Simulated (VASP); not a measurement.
Level of theory: PBE GGA, VASP's PBE PAW potentials (set 64) (plane waves; VASP).

VASP input:

File KPOINTS:
```
Automatic mesh
0
Gamma
9 18 18
0 0 0
```

**INCAR**
```
SYSTEM = Fe
PREC = Accurate
ENCUT = 400
EDIFF = 1E-6
NELM = 100
ALGO = Normal
LREAL = .FALSE.
LASPH = .TRUE.
ISMEAR = 0
SIGMA = 0.05
GGA = PE
LMAXMIX = 4
ISPIN = 2
MAGMOM = 2.2 -2.2
LORBIT = 11
LWAVE = .FALSE.
LCHARG = .FALSE.
ISIF = 2
```

File POSCAR:
```
Fe
1
   -2.8310642826     2.8310642826     2.8310642826
    1.4155321413    -1.4155321413     1.4155321413
    1.4155321413     1.4155321413    -1.4155321413
Fe
2
Direct
  0.0000000000   0.0000000000   0.0000000000
  0.5000000000   0.0000000000   0.0000000000
```

POTCAR, in this order: Fe (PBE.64 set). Program: vasp_std.

The run wrote:

File OSZICAR:
```
       N       E                     dE             d eps       ncg     rms          rms(c)
DAV:   1     0.769407221917E+02    0.76941E+02   -0.63837E+03 22248   0.142E+03
DAV:   2    -0.154161440850E+02   -0.92357E+02   -0.85610E+02 22140   0.287E+02
DAV:   3    -0.185950189366E+02   -0.31789E+01   -0.27673E+01 24036   0.692E+01
DAV:   4    -0.186635361895E+02   -0.68517E-01   -0.65660E-01 22660   0.890E+00
DAV:   5    -0.186643155792E+02   -0.77939E-03   -0.77866E-03 23688   0.810E-01    0.159E+01
DAV:   6    -0.162605498571E+02    0.24038E+01   -0.21154E+01 21972   0.910E+01    0.734E+00
DAV:   7    -0.160810422170E+02    0.17951E+00   -0.13696E+00 22152   0.238E+01    0.380E+00
DAV:   8    -0.160690074541E+02    0.12035E-01   -0.14030E-02 25716   0.197E+00    0.146E+00
DAV:   9    -0.160562429516E+02    0.12765E-01   -0.14622E-02 32904   0.250E+00    0.387E-01
DAV:  10    -0.160553255120E+02    0.91744E-03   -0.15429E-03 30652   0.730E-01    0.788E-02
DAV:  11    -0.160553650143E+02   -0.39502E-04   -0.15301E-04 22972   0.304E-01    0.448E-02
DAV:  12    -0.160553713984E+02   -0.63840E-05   -0.23118E-05 33768   0.820E-02    0.158E-02
DAV:  13    -0.160553718405E+02   -0.44214E-06   -0.23774E-06 14080   0.281E-02
   1 F= -.16055372E+02 E0= -.16053448E+02  d E =-.384737E-02  mag=    -0.0000
```

File OUTCAR:
```
------------------------ aborting loop because EDIFF is reached ----------------------------------------
  FORCE on cell =-STRESS in cart. coord.  units (eV):
  Direction    XX          YY          ZZ          XY          YZ          ZX
  --------------------------------------------------------------------------------------
  Total        0.4613735     -0.9096529     -0.9096529      0.0000000      0.9400193      0.0000000
  in kB       32.5772211    -64.2298784    -64.2298784      0.0000000     66.3740286      0.0000000
  external PRESSURE =     -31.9608453 kB  Pullay stress =       0.0000000 kB
  volume of cell :       22.69
      direct lattice vectors                 reciprocal lattice vectors
    -2.831064283  2.831064283  2.831064283     0.000000000  0.176612026  0.176612026
     1.415532141 -1.415532141  1.415532141     0.353224053  0.000000000  0.353224053
     1.415532141  1.415532141 -1.415532141     0.353224053  0.353224053  0.000000000
 POSITION                                       TOTAL-FORCE (eV/Angst)
 -----------------------------------------------------------------------------------
      0.00000      0.00000      0.00000         0.000000      0.000000     -0.000000
     -1.41553      1.41553      1.41553        -0.000000     -0.000000      0.000000
 -----------------------------------------------------------------------------------
    total drift:                               -0.000000     -0.000000      0.000000
  FREE ENERGIE OF THE ION-ELECTRON SYSTEM (eV)
  ---------------------------------------------------
  free  energy   TOTEN  =       -16.0553718405 eV

  energy  without entropy=      -16.0515244717  energy(sigma->0) =      -16.05344816

 total charge

# of ion       s       p       d       tot
------------------------------------------
    1        0.492   0.559   6.213   7.264
    2        0.492   0.559   6.213   7.264
--------------------------------------------------
tot          0.984   1.117  12.426  14.528

 magnetization (x)

# of ion       s       p       d       tot
------------------------------------------
    1        0.013   0.027   1.902   1.943
    2       -0.013  -0.027  -1.902  -1.943
--------------------------------------------------
tot          0.000   0.000   0.000   0.000
```
(Selected blocks of OUTCAR.)

OUTCAR:
```
 val. band max:        6.0947755676   @ k =   0.2222   0.4444   0.1667

 cond. band min:       6.1043171467   @ k =   0.4444  -0.3889   0.3889


 Fermi energy:         6.1009548886

 spin component 1

 k-point     1 :       0.0000    0.0000    0.0000
  band No.  band energies     occupation
      1      -2.5265      1.00000
      2       1.3659      1.00000
      3       2.9624      1.00000
      4       4.0815      1.00000
      5       4.1963      1.00000
      6       4.7033      1.00000
      7       4.7787      1.00000
      8       5.1294      1.00000
      9       6.3752      0.00000
     10       7.1389      0.00000
     11       7.3487      0.00000
     12       7.4529      0.00000

 k-point     2 :       0.1111    0.0000    0.0000
  band No.  band energies     occupation
      1      -2.3982      1.00000
      2       1.3465      1.00000
      3       2.9830      1.00000
      4       4.1387      1.00000
      5       4.2013      1.00000
      6       4.6771      1.00000
      7       4.7760      1.00000
      8       5.0097      1.00000
      9       6.0304      0.97699
     10       7.1197      0.00000
     11       7.3434      0.00000
     12       7.3630      0.00000

 k-point     3 :       0.2222    0.0000    0.0000
  band No.  band energies     occupation
      1      -2.0209      1.00000
      2       1.2361      1.00000
      3       3.0387      1.00000
      4       4.1534      1.00000
      5       4.2977      1.00000
      6       4.6077      1.00000
      7       4.6329      1.00000
      8       4.7697      1.00000
      9       5.4694      1.00000
     10       7.0720      0.00000
     11       7.1227      0.00000
     12       7.3309      0.00000

 k-point     4 :       0.3333    0.0000    0.0000
  band No.  band energies     occupation
      1      -1.4204      1.00000
      2       0.8850      1.00000
      3       3.1085      1.00000
      4       3.7617      1.00000
...
```

The compound is Fe in the bcc structure. The run sets an antiferromagnetic order in a doubled cell, which is not the ground state: bcc Fe is ferromagnetic. The cell was not relaxed in this order, so a large stress remains.
